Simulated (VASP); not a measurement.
Computed with r2SCAN meta-GGA, VASP's PBE PAW potentials (set 64) (plane waves; VASP).

Input for VASP

File KPOINTS_OPT:
```
k-points along high-symmetry lines
6
Line-mode
Reciprocal
  0.000000   0.000000   0.000000 ! GAMMA
  0.000000   0.000000   0.500000 ! X

  0.000000   0.000000   0.500000 ! X
  0.250000   0.250000   0.250000 ! P

  0.250000   0.250000   0.250000 ! P
  0.000000   0.500000   0.000000 ! N

  0.000000   0.500000   0.000000 ! N
  0.000000   0.000000   0.000000 ! GAMMA

  0.000000   0.000000   0.000000 ! GAMMA
  0.500000   0.500000  -0.500000 ! M

  0.500000   0.500000  -0.500000 ! M
  0.314373   0.685627  -0.314373 ! S

 -0.314373   0.314373   0.314373 ! S_0
  0.000000   0.000000   0.000000 ! GAMMA

  0.000000   0.000000   0.500000 ! X
 -0.128745   0.128745   0.500000 ! R

  0.500000   0.500000  -0.128745 ! G
  0.500000   0.500000  -0.500000 ! M
```

**KPOINTS**
```
Automatic mesh
0
Gamma
6 6 6
0 0 0
```

INCAR:
```
! general
SYSTEM =InAgSe2
PREC   =Accurate
ENCUT  =400
LREAL  =.FALSE.   ! projection in real space or not
LASPH  =.TRUE.   ! aspherical one-centre terms

! electronic loop
EDIFF  =1E-7   ! SCF stop (eV)
NELM   =100
ALGO   =Normal
LMAXMIX=4   ! l cut-off of mixed one-centre charges
LMIXTAU=.TRUE.

! smearing
ISMEAR =-5   ! tetrahedra, Bloechl

! functional
METAGGA=R2SCAN

! ions
ISIF   =2   ! forces and stress, cell fixed

! output
LWAVE  =.FALSE.
LCHARG =.FALSE.
LORBIT =11   ! lm-projected
NEDOS  =601   ! DOS grid

! other
LEFG   =.TRUE.
```

**POSCAR**
```
InAgSe2
11.8884010
 -0.2582639332   0.2582639332   0.5000000015
  0.2582639332  -0.2582639332   0.5000000015
  0.2582639332   0.2582639332  -0.5000000015
Ag In Se
2 2 4
Cart
  0.0000000000   0.2582639332   0.2500000007
  0.0000000000   0.0000000000   0.0000000000
  0.2582639332   0.0000000000   0.2500000007
  0.0000000000   0.0000000000   0.5000000015
  0.1291319666   0.1323352426  -0.1250000004
  0.1291319666   0.1259286906   0.3750000011
  0.3841926239   0.1291319666   0.1250000004
 -0.1259286906   0.1291319666   0.6250000018
```

POTCAR, in this order: Ag In_d Se (PBE.64 set). Program: vasp_std.

The resulting files:

OSZICAR:
```
       N       E                     dE             d eps       ncg     rms          rms(c)
DAV:   1     0.467326136861E+03    0.46733E+03   -0.28069E+04  2580   0.144E+03
DAV:   2    -0.909244451049E+02   -0.55825E+03   -0.54300E+03  2799   0.378E+02
DAV:   3    -0.162431007912E+03   -0.71507E+02   -0.70407E+02  3142   0.155E+02
DAV:   4    -0.165996064180E+03   -0.35651E+01   -0.35394E+01  3085   0.351E+01
DAV:   5    -0.166158621087E+03   -0.16256E+00   -0.16239E+00  3922   0.754E+00    0.125E+01
DAV:   6    -0.154360458457E+03    0.11798E+02   -0.12932E+01  2783   0.502E+01    0.104E+01
DAV:   7    -0.149390638502E+03    0.49698E+01   -0.26273E+00  2733   0.110E+01    0.618E+00
DAV:   8    -0.149799127448E+03   -0.40849E+00   -0.12652E+00  2764   0.792E+00    0.212E+00
DAV:   9    -0.148528724828E+03    0.12704E+01   -0.13305E+00  2655   0.743E+00    0.566E-01
DAV:  10    -0.149252516348E+03   -0.72379E+00   -0.32033E-01  2643   0.344E+00    0.516E-01
DAV:  11    -0.149345154082E+03   -0.92638E-01   -0.51326E-02  2987   0.120E+00    0.567E-01
DAV:  12    -0.149326255566E+03    0.18899E-01   -0.23582E-02  2640   0.993E-01    0.476E-01
DAV:  13    -0.149367852950E+03   -0.41597E-01   -0.39296E-02  2699   0.122E+00    0.119E-01
DAV:  14    -0.149368718055E+03   -0.86511E-03   -0.53658E-03  3493   0.348E-01    0.206E-01
DAV:  15    -0.149367992194E+03    0.72586E-03   -0.16762E-04  3353   0.739E-02    0.228E-01
DAV:  16    -0.149368199291E+03   -0.20710E-03   -0.51803E-03  2654   0.450E-01    0.167E-01
DAV:  17    -0.149366444378E+03    0.17549E-02   -0.35506E-03  3910   0.358E-01    0.133E-01
DAV:  18    -0.149368367359E+03   -0.19230E-02   -0.88230E-04  2670   0.179E-01    0.866E-02
DAV:  19    -0.149368145469E+03    0.22189E-03   -0.36754E-05  2856   0.385E-02    0.933E-02
DAV:  20    -0.149368196323E+03   -0.50854E-04   -0.57049E-06  3028   0.167E-02    0.817E-02
DAV:  21    -0.149368828203E+03   -0.63188E-03   -0.52694E-04  2601   0.134E-01    0.476E-02
DAV:  22    -0.149368858306E+03   -0.30103E-04   -0.51897E-05  3447   0.423E-02    0.473E-02
DAV:  23    -0.149368859092E+03   -0.78623E-06   -0.12325E-06  2795   0.703E-03    0.414E-02
DAV:  24    -0.149368859828E+03   -0.73595E-06   -0.15859E-06  3052   0.109E-02    0.276E-02
DAV:  25    -0.149368859623E+03    0.20444E-06   -0.51079E-07  2511   0.645E-03    0.245E-02
DAV:  26    -0.149368859565E+03    0.58248E-07   -0.27512E-07  2070   0.473E-03
   1 F= -.14936886E+03 E0= -.14936886E+03  d E =0.000000E+00
       N       E                     dE             ncg
       N       E                     dE             ncg
```

OUTCAR:
```
------------------------ aborting loop because EDIFF is reached ----------------------------------------
  FORCE on cell =-STRESS in cart. coord.  units (eV):
  Direction    XX          YY          ZZ          XY          YZ          ZX
  --------------------------------------------------------------------------------------
  Total        0.0021923      0.0021923     -0.0336718      0.0000000      0.0000000      0.0000000
  in kB        0.0156707      0.0156707     -0.2406851      0.0000000      0.0000000      0.0000000
  external PRESSURE =      -0.0697813 kB  Pullay stress =       0.0000000 kB
  volume of cell :      224.14
      direct lattice vectors                 reciprocal lattice vectors
    -3.070345202  3.070345202  5.944200517     0.000000000  0.162848138  0.084115601
     3.070345202 -3.070345202  5.944200517     0.162848138  0.000000000  0.084115601
     3.070345202  3.070345202 -5.944200517     0.162848138  0.162848138  0.000000000
 POSITION                                       TOTAL-FORCE (eV/Angst)
 -----------------------------------------------------------------------------------
      0.00000      3.07035      2.97210        -0.000000      0.000000     -0.000000
      0.00000      0.00000      0.00000        -0.000000      0.000000     -0.000000
      3.07035      0.00000      2.97210         0.000000      0.000000      0.000000
      0.00000      0.00000      5.94420        -0.000000      0.000000      0.000000
      1.53517      1.57325     -1.48605        -0.000000      0.004306      0.000000
      1.53517      1.49709      4.45815         0.000000     -0.004306      0.000000
      4.56744      1.53517      1.48605        -0.004306      0.000000      0.000000
     -1.49709      1.53517      7.43025         0.004306      0.000000      0.000000
 -----------------------------------------------------------------------------------
    total drift:                               -0.000348     -0.000348     -0.000142
  FREE ENERGIE OF THE ION-ELECTRON SYSTEM (eV)
  ---------------------------------------------------
  free  energy   TOTEN  =      -149.3688595651 eV

  energy  without entropy=     -149.3688595651  energy(sigma->0) =     -149.36885957

 total charge

# of ion       s       p       d       tot
------------------------------------------
    1        0.327   0.252   9.275   9.853
    2        0.327   0.252   9.275   9.853
    3        0.804   0.672   9.917  11.393
    4        0.804   0.672   9.917  11.393
    5        1.448   2.407   0.031   3.886
    6        1.448   2.407   0.031   3.886
    7        1.448   2.407   0.031   3.886
    8        1.448   2.407   0.031   3.886
--------------------------------------------------
tot          8.051  11.476  38.508  58.035
```
(Selected blocks of OUTCAR.)

The structure was generated: InAgSe2 was put into the chalcopyrite type (I-42d), which need not be its known phase. It was relaxed first.
